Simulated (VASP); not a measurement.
Calculation: PBEsol GGA, VASP's PBE PAW potentials (set 64) (plane waves; VASP).

A VASP calculation is set up with these files.

File KPOINTS:
```
Automatic mesh
0
Gamma
14 14 14
0 0 0
```

**INCAR**
```
! general
SYSTEM=Li
PREC  =Accurate
ENCUT =600   ! plane-wave cut-off (eV)
LREAL =.FALSE.
LASPH =.TRUE.   ! aspherical one-centre terms

! electronic loop
EDIFF =1E-7   ! SCF stop (eV)
NELM  =100   ! most electronic steps
ALGO  =Normal   ! blocked Davidson

! smearing
ISMEAR=1
SIGMA =0.1

! functional
GGA   =PS

! ions
ISIF  =2   ! forces and stress, cell fixed

! output
LWAVE =.FALSE.
LCHARG=.FALSE.
```

POSCAR:
```
Li
1.7132430
 -0.9950000674   1.0000000677   0.9950000674
  0.9950000674  -1.0000000677   0.9950000674
  0.9950000674   1.0000000677  -0.9950000674
Li
1
Cartesian
  0.0000000000   0.0000000000   0.0000000000
```

POTCAR, in this order: Li_sv (PBE.64 set). Program: vasp_std.

What VASP printed:

### OSZICAR
```
       N       E                     dE             d eps       ncg     rms          rms(c)
DAV:   1     0.596166140650E+00    0.59617E+00   -0.76583E+02  2445   0.459E+02
DAV:   2    -0.180795617912E+01   -0.24041E+01   -0.22950E+01  3330   0.601E+01
DAV:   3    -0.196006258411E+01   -0.15211E+00   -0.14935E+00  3110   0.106E+01
DAV:   4    -0.196629637282E+01   -0.62338E-02   -0.62317E-02  3170   0.172E+00
DAV:   5    -0.196634533531E+01   -0.48962E-04   -0.48963E-04  3175   0.159E-01    0.332E-01
DAV:   6    -0.196473333825E+01    0.16120E-02   -0.58289E-04  3355   0.180E-01    0.187E-01
DAV:   7    -0.196406075834E+01    0.67258E-03   -0.17666E-03  3420   0.308E-01    0.333E-02
DAV:   8    -0.196408901425E+01   -0.28256E-04   -0.27809E-04  2665   0.170E-01    0.571E-03
DAV:   9    -0.196408708215E+01    0.19321E-05   -0.71803E-06  3220   0.326E-02    0.860E-04
DAV:  10    -0.196408609472E+01    0.98743E-06   -0.94201E-07  3220   0.865E-03    0.536E-04
DAV:  11    -0.196408599519E+01    0.99535E-07   -0.17978E-08  1475   0.164E-03
   1 F= -.19640860E+01 E0= -.19637993E+01  d E =-.860096E-03
```

### OUTCAR
```
------------------------ aborting loop because EDIFF is reached ----------------------------------------
  FORCE on cell =-STRESS in cart. coord.  units (eV):
  Direction    XX          YY          ZZ          XY          YZ          ZX
  --------------------------------------------------------------------------------------
  Total        0.0111225      0.0235596      0.0111225      0.0000000      0.0000000      0.0000000
  in kB        0.8948483      1.8954628      0.8948483      0.0000000      0.0000000      0.0000000
  external PRESSURE =       1.2283865 kB  Pullay stress =       0.0000000 kB
  volume of cell :       19.91
      direct lattice vectors                 reciprocal lattice vectors
    -1.704676900  1.713243116  1.704676900     0.000000000  0.291844161  0.293310715
     1.704676900 -1.713243116  1.704676900     0.293310715  0.000000000  0.293310715
     1.704676900  1.713243116 -1.704676900     0.293310715  0.291844161  0.000000000
 POSITION                                       TOTAL-FORCE (eV/Angst)
 -----------------------------------------------------------------------------------
      0.00000      0.00000      0.00000         0.000000     -0.000000      0.000000
 -----------------------------------------------------------------------------------
    total drift:                               -0.000000     -0.000000      0.000000
  FREE ENERGIE OF THE ION-ELECTRON SYSTEM (eV)
  ---------------------------------------------------
  free  energy   TOTEN  =        -1.9640859952 eV

  energy  without entropy=       -1.9632258993  energy(sigma->0) =       -1.96379930
```
(Selected blocks of OUTCAR.)

The compound is Li in the bcc structure. This cell was strained on purpose: by -0.005 along x and z, with y kept. In stable bcc Li, C11 exceeds C12, so the compressed axes should show the higher pressure. Here y does, so the difference between the axes isn't to be trusted: it is most likely an artefact of the k-mesh and smearing, and elastic constants shouldn't be drawn from it.
